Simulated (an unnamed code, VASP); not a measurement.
**Hf2TiCN2 in two plane-wave programs**

Aim: how closely do two programs agree when they are given the same cell, functional and k mesh? The cell is generated by rule, not measured, and may not be a known phase. The cell is taken from a series of runs on this material, whose earlier steps may have relaxed, scaled, displaced or heated it; both programs get it as it stands.

Method: plane waves, with VASP 6.6.1 beside it; PBEsol, in the unnamed code.

The structure was built from a prototype and need not be the compound's stable phase.

### 1. The starting structure

The structure is tetragonal, space group I4/mmm (No. 139). Conventional cell: a = 3.151 Å, b = 3.151 Å, c = 13.370 Å, α = 90.00°, β = 90.00°, γ = 90.00°. Nearest to C lie 4 Ti at 2.23 Å and 2 Hf at 2.23 Å. Hf has 5 N at 2.23 Å and 1 C at 2.23 Å nearest. Nearest to N lie 5 Hf at 2.23 Å and 1 Ti at 2.23 Å. Nearest to Ti lie 4 C at 2.23 Å and 2 N at 2.23 Å. Farther neighbours and most contacts between anions are not listed.

### 2. VASP: single point, PBEsol

A single point takes one fixed geometry, so differences don't come from the geometry; what else differs is listed under the comparison.

Lines of VASP's logs that name or quote its potential files are left out.

INCAR reads:

```
SYSTEM = Hf2TiCN2
PREC = Accurate
ENCUT = 600
EDIFF = 1E-06
NELM = 120
ISMEAR = 0
SIGMA = 0.1
LREAL = .FALSE.
ALGO = Normal
GGA = PS
NBANDS = 29
LASPH = .TRUE.
LORBIT = 11
LWAVE = .FALSE.
LCHARG = .FALSE.
ISIF = 2
GGA_COMPAT = .FALSE.
KPAR = 2
```

POSCAR reads:

```
Hf2TiCN2
1.0
    2.2283300000      2.2283300000      0.0000000000
   -2.2283300000      2.2283300000      0.0000000000
    2.2283300000      0.0000000000      6.6850000000
C Hf N Ti
1 2 2 1
Direct
    0.5000000000      0.5000000000      0.0000000000
    0.3333335000      0.6666665000      0.3333330000
    0.6666665000      0.3333335000      0.6666670000
    0.8333335000      0.1666665000      0.3333330000
    0.1666665000      0.8333335000      0.6666670000
    0.0000000000      0.0000000000      0.0000000000
```

KPOINTS reads:

```
Automatic mesh
0
Gamma
6 6 6
0 0 0
```

Potentials, in the order of the species: C, Hf_pv, N and Ti_sv (PBE family, release 64).

Run with:

```console
mpirun -np 2 vasp_std
```

Numbers of over 12 decimals in the logs are rounded to 6 here.

Output:

```text
[banner, memory and clock lines left out]
running    2 mpi-ranks, on    1 nodes
 distrk:  each k-point on    1 cores,    2 groups
 distr:  one band on    1 cores,    1 groups

 POSCAR found type information on POSCAR C HfN Ti
 POSCAR found :  4 types and       6 ions
|                                                                             |
|               ----> ADVICE to this user running VASP <----                  |
|                                                                             |
|     You enforced a specific xc type in the INCAR file but a different       |
|     [... a line on the potential file left out ...]
|     I HOPE YOU KNOW WHAT YOU ARE DOING!                                     |
|                                                                             |

 LDA part: xc-table for (Slater+PW92), standard interpolation
 POSCAR, INCAR and KPOINTS ok, starting setup
 FFT: planning ... GRIDC
 FFT: planning ... GRID_SOFT
 FFT: planning ... GRID
 WAVECAR not read
 entering main loop
       N       E                     dE             d eps       ncg     rms          rms(c)
DAV:   1     0.413116758378E+03    0.41312E+03   -0.26122E+04  1740   0.190E+03
DAV:   2    -0.266314814540E+02   -0.43975E+03   -0.41994E+03  1855   0.496E+02
DAV:   3    -0.754614529127E+02   -0.48830E+02   -0.47419E+02  2602   0.135E+02
DAV:   4    -0.773218042079E+02   -0.18604E+01   -0.18516E+01  2377   0.254E+01
DAV:   5    -0.773632826496E+02   -0.41478E-01   -0.41395E-01  2451   0.370E+00    0.837E+01
DAV:   6    -0.669812430657E+02    0.10382E+02   -0.77259E+01  2407   0.606E+01    0.596E+01
DAV:   7    -0.691257951808E+02   -0.21446E+01   -0.52522E+01  2495   0.545E+01    0.418E+01
DAV:   8    -0.662380679808E+02    0.28877E+01   -0.91087E+00  2338   0.248E+01    0.540E+00
DAV:   9    -0.659820808303E+02    0.25599E+00   -0.21447E+00  2698   0.781E+00    0.231E+00
DAV:  10    -0.659852028982E+02   -0.31221E-02   -0.13443E-01  2394   0.232E+00    0.121E+00
DAV:  11    -0.659821969219E+02    0.30060E-02   -0.67050E-02  2403   0.178E+00    0.348E-01
DAV:  12    -0.659804223393E+02    0.17746E-02   -0.13900E-02  2395   0.865E-01    0.179E-01
DAV:  13    -0.659804573597E+02   -0.35020E-04   -0.25058E-03  2320   0.398E-01    0.132E-01
DAV:  14    -0.659803098470E+02    0.14751E-03   -0.36961E-04  2364   0.158E-01    0.658E-02
DAV:  15    -0.659803093862E+02    0.46077E-06   -0.77131E-05  2678   0.633E-02    0.269E-02
DAV:  16    -0.659803070910E+02    0.22952E-05   -0.34152E-05  2322   0.447E-02    0.173E-02
DAV:  17    -0.659803065644E+02    0.52657E-06   -0.14215E-06  1572   0.103E-02
   1 F= -.65980307E+02 E0= -.65977557E+02  d E =-.549875E-02
```

From OUTCAR (step 2):

```text
ion  position               nearest neighbor table
   1  0.500  0.500  0.000-   6 2.23   6 2.23   6 2.23   6 2.23   2 2.23   3 2.23
   2  0.333  0.667  0.333-   4 2.23   4 2.23   4 2.23   4 2.23   1 2.23   5 2.23   6 3.15   6 3.15
                             6 3.15   6 3.15   3 3.15   3 3.15   3 3.15   3 3.15
   3  0.667  0.333  0.667-   5 2.23   5 2.23   5 2.23   5 2.23   1 2.23   4 2.23   6 3.15   6 3.15
                             6 3.15   6 3.15   2 3.15   2 3.15   2 3.15   2 3.15
   4  0.833  0.167  0.333-   2 2.23   2 2.23   2 2.23   2 2.23   6 2.23   3 2.23
   5  0.167  0.833  0.667-   3 2.23   3 2.23   3 2.23   3 2.23   6 2.23   2 2.23
   6  0.000  0.000  0.000-   1 2.23   1 2.23   1 2.23   1 2.23   5 2.23   4 2.23   3 3.15   2 3.15
                             3 3.15   2 3.15   2 3.15   3 3.15   2 3.15   3 3.15

  LATTYP: Found a body centered tetragonal cell.
 ALAT       =     3.1513345074
 C/A-ratio  =     4.2426470336

 Subroutine GETGRP returns: Found 16 space group operations
 (whereof 16 operations were pure point group operations)

The static configuration has the point symmetry D_4h.

 Found     30 irreducible k-points:

   k-points           NKPTS =     30   k-points in BZ     NKDIM =     30   number of bands    NBANDS=     29

   dimension x,y,z NGX =    28 NGY =   28 NGZ =   56
   dimension x,y,z NGXF=    56 NGYF=   56 NGZF=  112

   ENCUT  =  600.0 eV  44.10 Ry    6.64 a.u.   6.29  6.29 14.07*2*pi/ulx,y,z

   NELECT =      46.0000    total number of electrons

 k-points in reciprocal lattice and weights: Automatic mesh
   0.00000000  0.00000000  0.00000000       0.005
   0.16666667  0.00000000 -0.00000000       0.037
   0.33333333  0.00000000 -0.00000000       0.037
   0.50000000  0.00000000 -0.00000000       0.019
   0.16666667  0.16666667  0.00000000       0.019
   0.33333333  0.16666667 -0.00000000       0.074
   0.50000000  0.16666667 -0.00000000       0.074
  -0.33333333  0.16666667  0.00000000       0.074
  -0.16666667  0.16666667  0.00000000       0.037
[...]
-0.16666667  0.16666667  0.33333333       0.019
   0.00000000  0.00000000  0.50000000       0.005

 average (electrostatic) potential at core
       1 -45.8612       2 -33.6682       3 -33.6682       4 -61.0293       5 -61.0293
       6 -72.7535

 E-fermi :   8.5494

 k-point     1 :       0.0000    0.0000    0.0000
  band No.  band energies     occupation
    ...
     23       8.1003      2.00000
     24       8.1003      2.00000
     25       8.4037      1.96072
     26       8.4037      1.96072
     27       8.4511      1.83565
     28       9.6740      0.00000
     29       9.9522      0.00000

 k-point     2 :       0.1667    0.0000   -0.0000
  band No.  band energies     occupation
    ...
     20       5.9326      2.00000
     21       6.3570      2.00000
     22       6.8005      2.00000
     23       7.2297      2.00000
     24       8.1845      2.00000
     25       8.6944      0.04038
     26       9.0575      0.00000
     27       9.4075      0.00000
     28      10.6961      0.00000
     29      11.2067      0.00000

 k-point     3 :       0.3333    0.0000   -0.0000
  band No.  band energies     occupation
    ...
     18       3.2126      2.00000
     19       3.2725      2.00000
     20       4.3857      2.00000
     21       5.3261      2.00000
     22       5.6292      2.00000
     23       9.3779      0.00000
     24       9.5364      0.00000
     25       9.9102      0.00000
     26       9.9974      0.00000
     27      11.2262      0.00000
    ...

  Total       -1.7213818     -1.7213818      0.1467159      0.0000000     -0.0000000      0.0000000
  in kB      -41.5429529    -41.5429529      3.5407669      0.0000000     -0.0000000      0.0000000
  external PRESSURE =     -26.5150463 kB  Pullay stress =       0.0000000 kB

  energy-cutoff  :      600.00
  volume of cell :       66.39
      direct lattice vectors                 reciprocal lattice vectors
     2.228330000  2.228330000  0.000000000     0.224383283  0.224383283 -0.074794316
    -2.228330000  2.228330000  0.000000000    -0.224383283  0.224383283  0.074794316
     2.228330000  0.000000000  6.685000000     0.000000000  0.000000000  0.149588631

 POSITION                                       TOTAL-FORCE (eV/Angst)
 -----------------------------------------------------------------------------------
      0.00000      2.22833      0.00000        -0.000000      0.000000      0.000000
      0.00000      2.22833      2.22833         0.000000      0.000000     -1.322543
      2.22833      2.22833      4.45667        -0.000000      0.000000      1.322543
      2.22833      2.22833      2.22833         0.000000      0.000000     -0.101404
     -0.00000      2.22833      4.45667        -0.000000      0.000000      0.101404
      0.00000      0.00000      0.00000        -0.000000      0.000000      0.000000
 -----------------------------------------------------------------------------------
    total drift:                                0.000000      0.000000     -0.000000

  FREE ENERGIE OF THE ION-ELECTRON SYSTEM (eV)
  ---------------------------------------------------
  free  energy   TOTEN  =       -65.9803065644 eV

  energy  without entropy=      -65.9748078134  energy(sigma->0) =      -65.97755719

 total charge
# of ion       s       p       d       tot
------------------------------------------
    1        0.870   1.508   0.000   2.377
    2        0.316   6.661   1.795   8.772
    3        0.316   6.661   1.795   8.772
    4        1.230   2.498   0.000   3.728
    5        1.230   2.498   0.000   3.728
    6        2.174   6.200   1.909  10.283
--------------------------------------------------
tot          6.135  26.027   5.498  37.660

[... 3 further parts left out ...]
```

This run has no spin polarisation, so a moment on Ti, if there is one, isn't seen.

### 3. The unnamed code: single point, PBEsol

The unnamed code runs on its default PAW (the set named soft_2) files.

The same cell, functional, mesh and smearing now go to the unnamed code, which takes its cutoff from its data sets.

input.yaml reads:

```yaml
crystal:
  lattice:
    - [2.22833, 2.22833, 0.0]
    - [-2.22833, 2.22833, 0.0]
    - [2.22833, 0.0, 6.685]
  atoms:
    - { symbol: C, position: [0.5, 0.5, 0.0] }
    - { symbol: Hf, position: [0.333333, 0.666667, 0.333333] }
    - { symbol: Hf, position: [0.666667, 0.333333, 0.666667] }
    - { symbol: "N", position: [0.833333, 0.166667, 0.333333] }
    - { symbol: "N", position: [0.166667, 0.833333, 0.666667] }
    - { symbol: Ti, position: [0.0, 0.0, 0.0] }
kpoints:
  mp_grid: { grid: [6, 6, 6] }
hamiltonian:
  xc: pbesol
scf:
  occupations: { method: gaussian, width: 0.1 }
output:
  forces: true
  stress: true
  eigenvalues: true
```

Run with:

```console
dft run input.yaml --threads 8 --pin off --max-ram 14336MiB --backend cpu --events-out ev --progress --plain --runs-dir out
```

Output:

```text
Warning: the atoms were moved onto the symmetric positions of the space group found under crystal.symmetry.tolerance 1.0e-5 (fractional; no operation is sought that the atoms, as they stand in a round, miss by more than twice it, and no atom is moved by as much as it), and the run uses the moved positions. Before a round's move an operation carried an atom to 4.46e-6 Å from where it should land, the largest such dist [...]
Engine: dft, aarch64-unknown-linux-gnu
Pseudopotentials: kind: paw
Pseudopotential: C, paw, valence charge 4, recommended cutoff 420 eV (normal), C.paw
Pseudopotential: Hf, paw, valence charge 26, recommended cutoff 420 eV (normal), Hf.paw
Pseudopotential: N, paw, valence charge 5, recommended cutoff 420 eV (normal), N.paw
Pseudopotential: Ti, paw, valence charge 12, recommended cutoff 420 eV (normal), Ti.paw
Functional definition: PBEsol
  exchange = pbesol_x
  correlation = pbesol_c
Crystal: 6 atoms, lattice volume = 66.388 Å³
Basis set: ecut = 420 eV, 1299 PW (Γ), exchange–correlation on 48×48×96 points (8 copies of the dense FFT grid, shifted against one another)
Bands: 47, of which v1, the nominal top of the filled ones, is band 39 counted from 1 (38 counted from 0)
Symmetry: 16 space group operations
Space group: I4/mmm (ITA 139), of the structure as read, at distance tolerance 4.0e-5 Å
k-points: 30 of 216
Non-local potential: C, projectors of the file, l = 0: 2, l = 1: 2, l = 2: 1
Non-local potential: Hf, projectors of the file, l = 0: 3, l = 1: 2, l = 2: 2, l = 3: 3
Non-local potential: N, projectors of the file, l = 0: 2, l = 1: 2, l = 2: 1
Non-local potential: Ti, projectors of the file, l = 0: 3, l = 1: 2, l = 2: 3, l = 3: 1
PAW form: soft (Blöchl's): semilocal exchange-correlation on the pseudo side does not see the compensation charge
PAW frozen core: C, regenerated for the run's functional, and the local potential with it (the file was generated under x = pbe(κ = 0.804, μ = 0.219515), c = pbe(β = 0.066725))
PAW frozen core: Hf, regenerated for the run's functional, and the local potential with it (the file was generated under x = pbe(κ = 0.804, μ = 0.219515), c = pbe(β = 0.066725))
PAW frozen core: N, regenerated for the run's functional, and the local potential with it (the file was generated under x = pbe(κ = 0.804, μ = 0.219515), c = pbe(β = 0.066725))
PAW frozen core: Ti, regenerated for the run's functional, and the local potential with it (the file was generated under x = pbe(κ = 0.804, μ = 0.219515), c = pbe(β = 0.066725))
PAW one-centre angular grid: C, 110 points (default); XC on 64 Gauss nodes
PAW one-centre angular grid: Hf, 590 points (default); XC on 64 Gauss nodes
PAW one-centre angular grid: N, 110 points (default); XC on 64 Gauss nodes
PAW one-centre angular grid: Ti, 590 points (default); XC on 64 Gauss nodes
Initial density: superposition of atomic densities (neutral atoms: chi_scale 0, normalization atom), corrected by the library's trained network
Initial wavefunctions: pseudopotential atomic-orbital guess
Functional: x = pbesol(κ = 0.804, μ = 0.123457), c = pbesol(β = 0.046)
SCF iter   1: F=—  HF=-34683.140111 eV  |F-HF|=—  |Δ(HF+E_count)|=         —  Δρ=1.20e-2  dr2=1.05e-1  ethr=1.77e-3  ⟨swp⟩=4.6  Hψ=4377  notcnv=0  defer=1
preconditioner: auto → Resta (q_TF=auto, 2.803 Å⁻¹)  ε∞=5.8  [insulator: Δε(μ)=0.215 eV  Ē_g=17.574 eV  σ=0.100 eV  W_gap=0.78  n_scr=20 (ndim 8)  ℏωp=38.7 eV  f_vac=0.000  D(μ)=0.95/eV (n_scr^D=2)  ε∞_Penn≈5.8]
SCF iter   2: F=—  HF=-34683.117482 eV  |F-HF|=—  |Δ(HF+E_count)|=   2.26e-2  Δρ=4.60e-3  dr2=1.70e-2  ethr=1.35e-4  ⟨swp⟩=2.0  Hψ=2040  notcnv=0  defer=35
SCF iter   3: F=—  HF=-34683.113807 eV  |F-HF|=—  |Δ(HF+E_count)|=   3.67e-3  Δρ=7.89e-4  dr2=2.94e-4  ethr=2.18e-5  ⟨swp⟩=2.0  Hψ=2157  notcnv=0  defer=35
SCF iter   4: F=—  HF=-34683.113814 eV  |F-HF|=—  |Δ(HF+E_count)|=   6.40e-6  Δρ=2.74e-4  dr2=4.60e-5  ethr=3.77e-7  ⟨swp⟩=2.0  Hψ=2522  notcnv=0  defer=35
SCF iter   5: F=—  HF=-34683.113742 eV  |F-HF|=—  |Δ(HF+E_count)|=   7.16e-5  Δρ=9.70e-5  dr2=4.24e-6  ethr=5.89e-8  ⟨swp⟩=2.2  Hψ=2526  notcnv=0  defer=36
SCF iter   6: F=—  HF=-34683.113757 eV  |F-HF|=—  |Δ(HF+E_count)|=   1.51e-5  Δρ=1.53e-5  dr2=1.15e-7  ethr=5.43e-9  ⟨swp⟩=2.0  Hψ=2424  notcnv=0  defer=38
SCF iter   7: F=-34683.113757 eV  HF=-34683.113757 eV  |F-HF|=4.58e-10  |Δ(HF+E_count)|=   1.71e-8  Δρ=4.48e-6  dr2=7.77e-9  ethr=1.28e-10  ⟨swp⟩=8.5  Hψ=5966  notcnv=0
SCF 1 converged in 7 iterations: F = -34683.113757 eV  dr2 = 7.77e-9
  greatest PAW one-centre occupation: 0.999 electrons in one spin orbital (limit 2), on the Ti atom at site 5 (counted from 0), in its partial waves of l = 0
SCF converged after 7 iterations
Free energy (F): -34683.113757 eV
Harris-Foulkes:  -34683.113757 eV  (|F-HF|=4.58e-10)
Internal energy: -34683.108044 eV  (E = F + TS)
E sigma→0 (E₀):  -34683.110901 eV
Entropy (-TS):   -0.005713 eV (-0.952 meV/atom)
Fermi energy:    20.934523 eV
--- Per-component energies (eV) ---
  E_band       = 183.437618
  E_kinetic    = 1476.296262
  E_local      = -11521.694482  (includes V_loc(G=0)·N_el)
  E_nonlocal   = -2350.581239
  E_hartree    = 5414.200462
  E_xc         = -864.541547
  E_vxc        = -872.612185  (∫ρ·V_xc dr)
  E_paw        = -14977.019145  (= ΣΔE_a)
  E_vpaw       = 2623.628146  (= ΣTr[D̂ρ^β])
  E_aug_tail   = 0.000301  (compensation charges beyond the density's cutoff)
  E_ewald      = -11862.487521
  E_core_change = 2.718866  (= ΣΔE_core)
  E_smearing   = -0.005713  (= −TS)
  E_closure    = -0.000000  (closes the sum)
  Σ components = -34683.113757   (vs F -34683.113757, Δ=0.00e0)
--- Forces (eV/Å), atoms counted from 1 ---
  atom   1  C      0.00000000     0.00000000     0.00000000
  atom   2  Hf     0.00000000    -0.00000000    -1.37164682
  atom   3  Hf     0.00000000    -0.00000000     1.37164682
  atom   4  N      0.00000000     0.00000000    -0.18118006
  atom   5  N      0.00000000     0.00000000     0.18118006
  atom   6  Ti     0.00000000     0.00000000     0.00000000
  max |Σ_I F_I| component: 2.22e-16 eV/Å
--- Stress (GPa, compression-positive) ---
       -2.711611       0.000000       0.000000
       -0.000000      -2.711611       0.000000
        0.000000       0.000000       1.321940
  P = ⅓ Tr σ = -1.3671 GPa (-13.671 kbar)
--- Band table (eV; the first three rows and the last of 30) ---
  k-point 0: bands = [... 35 lower, 17.9631, 18.6996, 19.7236, 20.4798, 20.4798, 20.7704, 20.7704, 20.8146, ... 4 higher]
  k-point 1: bands = [... 35 lower, 17.9360, 18.8993, 19.0195, 20.1716, 20.1716, 20.6852, 21.2054, 21.2054, ... 4 higher]
  k-point 2: bands = [... 35 lower, 17.8638, 17.8850, 19.3242, 19.9304, 19.9304, 20.3417, 21.7357, 21.7357, ... 4 higher]
  k-point 29: bands = [... 35 lower, 16.9606, 17.4174, 18.9627, 19.0575, 19.9133, 22.1234, 22.8028, 23.3409, ... 4 higher]
```

The job ended after 1.7 s (8 threads of Arm Neoverse V1, shared host; peak memory 0.53 GiB).

The run ends at a pressure of -1.37 GPa, with forces up to 1.4 eV/Å.

### 4. Side by side

Known differences besides the potentials themselves: the data sets hold 78 valence electrons in the unnamed code (on its default PAW (the set named soft_2) files) and 46 in VASP; the cutoff is 420 eV in the unnamed code and 600 eV in VASP; the unnamed code makes its cores anew for this functional, VASP keeps those of its PBE data sets. Total energies have different zeros and are not compared.

Both answers:

| quantity | unnamed code | VASP | difference |
| --- | --- | --- | --- |
| pressure (GPa) | -1.37 | -2.65 | +1.28 |

Forces (eV/Å; atoms numbered as in POSCAR):

```csv
atom,"unnamed code x, y, z","VASP x, y, z"
C1,"0.000, 0.000, 0.000","0.000, 0.000, 0.000"
Hf2,"0.000, 0.000, -1.372","0.000, 0.000, -1.323"
Hf3,"0.000, 0.000, 1.372","0.000, 0.000, 1.323"
N4,"0.000, 0.000, -0.181","0.000, 0.000, -0.101"
N5,"0.000, 0.000, 0.181","0.000, 0.000, 0.101"
Ti6,"0.000, 0.000, 0.000","0.000, 0.000, 0.000"
```

The forces differ by 31 meV/Å r.m.s., which is 7.1 % of the r.m.s. force of 0.442 eV/Å (both taken over all components).

### 5. What the set-up changes

Further runs change the set-up of one program: the unnamed code's method, potentials or start, or VASP's data sets, cutoff or form of LDA. The table gives the unnamed code less VASP for each quantity, since a change that brings one quantity closer may part another.

| run | r.m.s. force difference (meV/Å) | pressure (GPa) |
| --- | --- | --- |
| as above | 31 | 1.3 |
| VASP with the data sets C, Hf_sv, N and Ti_sv | 23 | 0.76 |

### 6. Summary of results

```
r.m.s. force difference (single point, PBEsol) : 7.1 % of the r.m.s. force
difference in pressure (single point, PBEsol)  : 1.3 GPa
```

The r.m.s. force difference is 7.1 % of the r.m.s. force (single point, PBEsol), beyond the 3 % picked in this series as the mark of a large difference. The data sets hold unlike numbers of valence electrons (78 in the unnamed code and 46 in VASP), so part of the differences may come from the potentials. By the marks of this series, far apart in the single point, PBEsol pair: the r.m.s. force difference, 7.1 % of the r.m.s. force and the difference in pressure, 1.3 GPa. Single point, PBEsol, VASP with the data sets C, Hf_sv, N and Ti_sv: r.m.s. force difference goes from 31 to 23 meV/Å; the difference in pressure goes from 1.3 to 0.76 GPa. Such differences can come from data sets, numerical settings and the points named under the comparisons, not from the functional's error against experiment.

[Lines on the potential files, build, host, timing and source positions are cut from VASP's logs without a mark.]

[Logs are printed without paths, hosts, clocks, repeated set-up lines and the standing remarks that a program may print on its own settings, such as how far it seeks lower states.]

[Hosts, paths, dates, database ids (printed as entryN), source tags and the programs' standing remarks are cut or masked in the printed files.]

[VASP runs that did not converge can be left out without a line of their own.]
